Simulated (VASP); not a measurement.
# Ti2Si13Sn in VASP: a series of runs

The runs below take Ti2Si13Sn through single point, with PBE.

All numbers are computed with VASP 6.6.1; they aren't measurements. Logs are shortened: lines on timing, memory, paths and dates and some standing lists are left out, and cuts for length are marked.

### 1 The cell of the first run

The cell holds a disordered packing, 16 atoms: a = 6.783 Å, b = 6.467 Å, c = 6.462 Å, α = 87.67°, β = 88.07°, γ = 90.59°.

### 2 Single point, PBE

The input, INCAR:

```
PREC = Accurate
ENCUT = 520
EDIFF = 1E-6
ISMEAR = -1
SIGMA = 0.0819
LREAL = Auto
LASPH = True
NELM = 80
ALGO = Normal
ISIF = 2
LWAVE = False
LCHARG = False
GGA = PE
NBANDS = 59
ISYM = 0
```

The input, KPOINTS:

```
Automatic mesh
0
Gamma
  1 1 1
  0.25 0.25 0.25
```

The input, POSCAR:

```
Ti2Si13Sn
1.0
    6.7816700000     -0.0349430000      0.1121080000
   -0.0349430000      6.4658950000      0.1319420000
    0.1121080000      0.1319420000      6.4600740000
Si Ti Sn
13 2 1
Direct
    0.8618873738      0.6691697503      0.1193675080
    1.0524488436      0.1294583325      0.1115166906
    0.1802375587      0.4017589768      0.8960200835
    0.6738249271      0.3159429260      0.1399605784
    0.4098798343      0.8361645859      0.4751786069
    0.3632834208      0.6672392079      0.0727786008
    0.3264949989      0.3894965782      0.2912623510
    0.8711978840      0.5485222766      0.7257417827
    0.6596021935      0.5521834224      0.4354598929
    1.0951887625      0.6806080706      0.3950361541
    0.3928267316      0.1510531044      0.6718787946
    0.4082585019      1.0213241076      0.1485147710
    0.5335772515      0.4820337778      0.7992905686
    0.1567162171      0.8865049674      0.7952820076
    0.6401590720      0.8824990767      0.8761782533
    0.8358394215      0.1217821524      0.5176374966
```

Potentials or basis: VASP PAW PBE potentials, release 64 (Si, Ti_sv, Sn_d).

On the command line:

```console
cat potpaw_PBE.64/Si/POTCAR potpaw_PBE.64/Ti_sv/POTCAR potpaw_PBE.64/Sn_d/POTCAR > POTCAR
mpirun -np 1 vasp_std > vasp.out
```

OUTCAR:

```text
PREC = Accurate
   ENCUT = 520
   EDIFF = 1E-6
   ISMEAR = -1
   LREAL = Auto
   LASPH = True
   NELM = 80
   ISIF = 2
   GGA = PE
   ISYM = 0

 ion  position               nearest neighbor table
   1  0.862  0.669  0.119-  10 2.43   9 2.51  15 2.58   4 2.60   8 2.69   3 3.13
   2  0.052  0.129  0.112-   3 2.34  12 2.54  14 2.71   7 2.81   4 2.85  16 2.96
   3  0.180  0.402  0.896-   2 2.34   6 2.45  13 2.50   8 2.57  11 2.63   7 2.77   1 3.13
   4  0.674  0.316  0.140-   9 2.49   7 2.58   1 2.60  12 2.61  13 2.62   2 2.85  16 2.95   6 3.14

   5  0.410  0.836  0.475-  12 2.38  10 2.43  11 2.45   9 2.53  14 2.68   6 2.89  16 3.44
   6  0.363  0.667  0.073-   7 2.25  12 2.38  13 2.44   3 2.45  15 2.59  14 2.68  10 2.72   5 2.89
                             4 3.14
   7  0.326  0.389  0.291-   6 2.25  10 2.56   4 2.58  12 2.65   9 2.69   3 2.77   2 2.81  11 2.90

   8  0.871  0.549  0.726-  13 2.35   9 2.40   3 2.57  10 2.69   1 2.69  15 2.86  14 2.96  16 3.13

   9  0.660  0.552  0.435-   8 2.40   4 2.49  13 2.50   1 2.51   5 2.53   7 2.69  10 3.06  16 3.07

  10  0.095  0.681  0.395-   1 2.43   5 2.43   7 2.56   8 2.69   6 2.72  14 3.00   9 3.06
  11  0.393  0.151  0.672-  14 2.42   5 2.45  13 2.52   3 2.63  15 2.76   7 2.90  16 3.14
  12  0.408  0.021  0.149-   6 2.38   5 2.38  15 2.52   2 2.54   4 2.61   7 2.65
  13  0.534  0.482  0.799-   8 2.35   6 2.44   9 2.50   3 2.50  11 2.52   4 2.62  15 2.75
  14  0.157  0.887  0.795-  11 2.42   5 2.68   6 2.68   2 2.71   8 2.96  10 3.00  16 3.22
  15  0.640  0.882  0.876-  12 2.52   1 2.58   6 2.59  13 2.75  11 2.76   8 2.86  16 3.00
  16  0.836  0.122  0.518-   4 2.95   2 2.96  15 3.00   9 3.07   8 3.13  11 3.14  14 3.22   5 3.44

IMPORTANT INFORMATION: All symmetrisations will be switched off!
NOSYMM: (Re-)initialisation of all symmetry stuff for point group C_1.

----------------------------------------------------------------------------------------

                                     Primitive cell

  volume of cell :     283.0632

  direct lattice vectors                    reciprocal lattice vectors
     6.781670000 -0.034943000  0.112108000     0.147503286  0.000849726 -0.002577124
    -0.034943000  6.465895000  0.131942000     0.000849726  0.154727010 -0.003174925
     0.112108000  0.131942000  6.460074000    -0.002577124 -0.003174925  0.154906557

  length of vectors
     6.782686577  6.467335453  6.462393750     0.147528244  0.154761913  0.154960521

  position of ions in fractional coordinates (direct lattice)
     0.861887374  0.669169750  0.119367508
     0.052448844  0.129458333  0.111516691
     0.180237559  0.401758977  0.896020083
     0.673824927  0.315942926  0.139960578
     0.409879834  0.836164586  0.475178607
     0.363283421  0.667239208  0.072778601
     0.326494999  0.389496578  0.291262351
     0.871197884  0.548522277  0.725741783
     0.659602193  0.552183422  0.435459893
     0.095188763  0.680608071  0.395036154
     0.392826732  0.151053104  0.671878795
     0.408258502  0.021324108  0.148514771
     0.533577251  0.482033778  0.799290569
     0.156716217  0.886504967  0.795282008
     0.640159072  0.882499077  0.876178253
     0.835839421  0.121782152  0.517637497

  ion indices of the primitive-cell ions
   primitive index   ion index
                 1           1
                 2           2
                 3           3
                 4           4
                 5           5
                 6           6
                 7           7
                 8           8
                 9           9
                10          10
                11          11
                12          12
                13          13
                14          14
                15          15
                16          16

----------------------------------------------------------------------------------------

 KPOINTS: Automatic mesh

Automatic generation of k-mesh.
 Grid dimensions read from file:
 generate k-points for:    1    1    1

 Generating k-lattice:

  Cartesian coordinates                     Fractional coordinates (reciprocal lattice)
     0.147503286  0.000849726 -0.002577124     1.000000000  0.000000000 -0.000000000
     0.000849726  0.154727010 -0.003174925     0.000000000  1.000000000  0.000000000
    -0.002577124 -0.003174925  0.154906557     0.000000000 -0.000000000  1.000000000

  Length of vectors
     0.147528244  0.154761913  0.154960521

  Shift w.r.t. Gamma in fractional coordinates (k-lattice)
     0.250000000  0.250000000  0.250000000

 Subroutine IBZKPT returns following result:
 ===========================================

 Found      1 irreducible k-points:

 Following reciprocal coordinates:
            Coordinates               Weight
  0.250000  0.250000  0.250000      2.000000
   k-points           NKPTS =      1   k-points in BZ     NKDIM =      1   number of bands    NBANDS=     59
   number of dos      NEDOS =    301   number of ions     NIONS =     16
   total plane-waves  NPLWV = 115200
   dimension x,y,z NGX =    50 NGY =   48 NGZ =   48
   dimension x,y,z NGXF=   100 NGYF=   96 NGZF=   96
   ions per type =              13   2   1
   NGX,Y,Z   is equivalent  to a cutoff of  12.26, 12.34, 12.35 a.u.
   NGXF,Y,Z  is equivalent  to a cutoff of  24.51, 24.68, 24.70 a.u.
 SYSTEM =  unknown system
   PREC   = accura    normal or accurate (medium, high low for compatibility)
   ISTART =      0    job   : 0-new  1-cont  2-samecut
   ICHARG =      2    charge: 1-file 2-atom 10-const
   ISPIN  =      1    spin polarized calculation?
   LNONCOLLINEAR =      F non collinear calculations
   LSORBIT =      F    spin-orbit coupling
   LASPH  =      T    aspherical Exc in radial PAW
   ENCUT  =  520.0 eV  38.22 Ry    6.18 a.u.  12.61 12.02 12.02*2*pi/ulx,y,z
   NELM   =     80;   NELMIN=  2; NELMDL= -5     # of ELM steps
   EDIFF  = 0.1E-05   stopping-criterion for ELM
   LREAL  =      T    real-space projection
   EDIFFG = 0.1E-04   stopping-criterion for IOM
   NSW    =      0    number of steps for IOM
   IBRION =     -1    ionic relax: 0-MD 1-quasi-New 2-CG
   NFREE  =      0    steps in history (QN), initial steepest desc. (CG)
   ISIF   =      2    stress and relaxation
   ISYM   =      0    0-nonsym 1-usesym 2-fastsym
   POTIM  = 0.5000    time-step for ionic-motion
   TEBEG  =    0.0;   TEEND  =   0.0 temperature during run
   PSTRESS=    0.0 pullay stress
   NELECT =      90.0000    total number of electrons
   NUPDOWN=      -1.0000    fix difference up-down
   EMIN   =  10.00;   EMAX   =-10.00  energy-range for DOS
   EFERMI =   0.00;   METHOD = LEGACY
   ISMEAR =    -1;   SIGMA  =   0.08  broadening in eV -4-tet -1-fermi 0-gaus
   EFERMI_NEDOS =   21; number of points for ismear=-14 and -15
   IALGO  =     38    algorithm
   IMIX   =      4    mixing-type and parameters
     AMIX     =   0.40;   BMIX     =  1.00
     AMIX_MAG =   1.60;   BMIX_MAG =  1.00
  volume/ion in A,a.u.               =      17.69       119.39
  Fermi-wavevector in a.u.,A,eV,Ry     =   1.117364  2.111511 16.986894  1.248501
  Thomas-Fermi vector in A             =   2.253986
   LORBIT       =      0    0 simple, 1 ext, 2 COOP (PROOUT), +10 PAW based schemes
   GGA     = PE    functional components
   LHFCALC =     F    Hartree Fock is set to
   AEXX    =    0.0000 exact exchange contribution
   IVDW    =     0    specifies the selected vdW correction
   LEPSILON=     F    determine dielectric tensor
   LRPA    =     F    only Hartree local field effects (RPA)
 non-spin polarized calculation
  energy-cutoff  :      520.00
  volume of cell :      283.06
 maximum number of plane-waves:      7631
 NGX is ok and might be reduce to    50
   NGX = 25   NGY = 25   NGZ = 23

 number of electron      89.9999998 magnetization

 Free energy of the ion-electron system (eV)
  ---------------------------------------------------
  ext. energy  EPLUGINS =         0.00000000
  ---------------------------------------------------
  free energy    TOTEN  =       -86.76627911 eV

  energy without entropy =      -86.72864913  energy(sigma->0) =      -86.74746412

 E-fermi :   7.9389     XC(G=0): -10.4840

 val. band max:        7.6249307638   @ k =   0.2500   0.2500   0.2500
 cond. band min:       8.2889675142   @ k =   0.2500   0.2500   0.2500
 fundamental gap:      0.6640367504
 Fermi energy:         7.9388947517

 k-point     1 :       0.2500    0.2500    0.2500
  band No.  band energies     occupation
      1     -49.5083      2.00000
      2     -49.2971      2.00000
      3     -25.8790      2.00000
      4     -25.7304      2.00000
      5     -25.7150      2.00000
      6     -25.6533      2.00000
      7     -25.5995      2.00000
      8     -25.4527      2.00000
      9     -13.6328      2.00000
     10     -13.6110      2.00000
     11     -13.5855      2.00000
     12     -13.5180      2.00000
     13     -13.5067      2.00000
     14      -4.6377      2.00000
     15      -3.1566      2.00000
     16      -2.8569      2.00000
     17      -2.1795      2.00000
     18      -1.1856      2.00000
     19      -0.7289      2.00000
     20      -0.3203      2.00000
     21       0.0235      2.00000
     22       0.2977      2.00000
     23       0.8611      2.00000
     24       1.4758      2.00000
     25       1.9593      2.00000
     26       2.3660      2.00000
     27       2.8740      2.00000
     28       3.2781      2.00000
     29       3.8322      2.00000
     30       4.0504      2.00000
     31       4.5268      2.00000
     32       4.7468      2.00000
     33       4.9539      2.00000
     34       5.1478      2.00000
     35       5.4428      2.00000
     36       5.6185      2.00000
     37       5.6779      2.00000
     38       6.0059      2.00000
     39       6.2945      2.00000
     40       6.5186      2.00000
     41       6.6659      2.00000
     42       6.7568      2.00000
     43       7.1276      1.99990
     44       7.2886      1.99929
     45       7.6249      1.95765
     46       8.2890      0.02746
     47       8.3525      0.01274
     48       8.5172      0.00171
     49       8.5495      0.00116
     50       8.7572      0.00009
     51       8.9637      0.00001
     52       9.1163      0.00000
     53       9.2957      0.00000
     54       9.6307      0.00000
     55       9.8221      0.00000
     56       9.9480      0.00000
     57      10.2879      0.00000
 [bands above 57 left out]

------------------------ aborting loop because EDIFF is reached ----------------------------------------

  FORCE on cell =-STRESS in cart. coord.  units (eV):
  Direction    XX          YY          ZZ          XY          YZ          ZX
  --------------------------------------------------------------------------------------
  -------------------------------------------------------------------------------------
  Total       -8.3865338     -2.9493223      1.1581397      5.8294226      0.3401477      3.4401456
  in kB      -47.4689559    -16.6935771      6.5552329     32.9953481      1.9252836     19.4717060
  external PRESSURE =     -19.2024334 kB  Pullay stress =       0.0000000 kB

 VOLUME and BASIS-vectors are now :
 -----------------------------------------------------------------------------
  energy-cutoff  :      520.00
  volume of cell :      283.06
      direct lattice vectors                 reciprocal lattice vectors
     6.781670000 -0.034943000  0.112108000     0.147503286  0.000849726 -0.002577124
    -0.034943000  6.465895000  0.131942000     0.000849726  0.154727010 -0.003174925
     0.112108000  0.131942000  6.460074000    -0.002577124 -0.003174925  0.154906557

 POSITION                                       TOTAL-FORCE (eV/Angst)
 -----------------------------------------------------------------------------------
      5.83504      4.31241      0.95604        -0.314982      0.154732      0.012336
      0.36367      0.84995      0.74337        -0.119977     -0.439789      0.282174
      1.30872      2.70966      5.86157        -0.814496      0.724245     -0.721991
      4.57431      2.03777      1.02138         0.077986     -0.078605     -0.048666
      2.80372      5.45493      3.22597         0.193256     -0.914344      0.468179
      2.44851      4.31121      0.59892         0.287729      0.901505     -0.639192
      2.23322      2.54546      1.96957         0.098332     -1.369318      1.545737
      5.97037      3.61200      4.85839         1.771802      0.232299      0.400719
      4.50273      3.60477      2.95991        -1.239773      0.216405     -0.751871
      0.66604      4.44954      2.65243        -0.008834     -0.162775      0.201070
      2.73407      1.05162      4.40436         1.171979      1.273814     -0.161566
      2.78458      0.14321      1.00800        -0.241516      0.717828      0.334746
      3.69131      3.20360      5.28689        -0.272727     -0.270469      0.196863
      1.12098      5.83150      5.27212        -1.164114     -0.401779     -0.124176
      4.40874      5.79938      5.84838         0.056420     -0.431873     -0.774084
      5.72216      0.82652      3.45375         0.518916     -0.151877     -0.220279
 -----------------------------------------------------------------------------------
    total drift:                               -0.001677     -0.005332      0.005483

  FREE ENERGIE OF THE ION-ELECTRON SYSTEM (eV)
  ---------------------------------------------------
  free  energy   TOTEN  =       -86.7662791109 eV

  energy  without entropy=      -86.7286491334  energy(sigma->0) =      -86.74746412
```

Run time: 83 s. Hardware: 1 thread of Intel Xeon 8259CL, shared host; peak memory 0.32 GiB.

Results:

| Quantity | Value |
| --- | --- |
| Free energy | -86.7663 eV |
| Pressure | -1.9 GPa |
| Largest force | 2.067 eV/Å |

Forces in eV/Å, atoms in the order of the input:
```
Si  -0.315  0.155  0.012
Si  -0.120 -0.440  0.282
Si  -0.814  0.724 -0.722
Si   0.078 -0.079 -0.049
Si   0.193 -0.914  0.468
Si   0.288  0.902 -0.639
Si   0.098 -1.369  1.546
Si   1.772  0.232  0.401
Si  -1.240  0.216 -0.752
Si  -0.009 -0.163  0.201
Si   1.172  1.274 -0.162
Si  -0.242  0.718  0.335
Si  -0.273 -0.270  0.197
Ti  -1.164 -0.402 -0.124
Ti   0.056 -0.432 -0.774
Sn   0.519 -0.152 -0.220
```

Caveat: the k points lie up to 0.97 Å⁻¹ apart; the atoms stand as in a frame of molecular dynamics; spin-orbit coupling is left out, which moves the levels of the heavy elements.

(Part 1 of 2 ends here.)
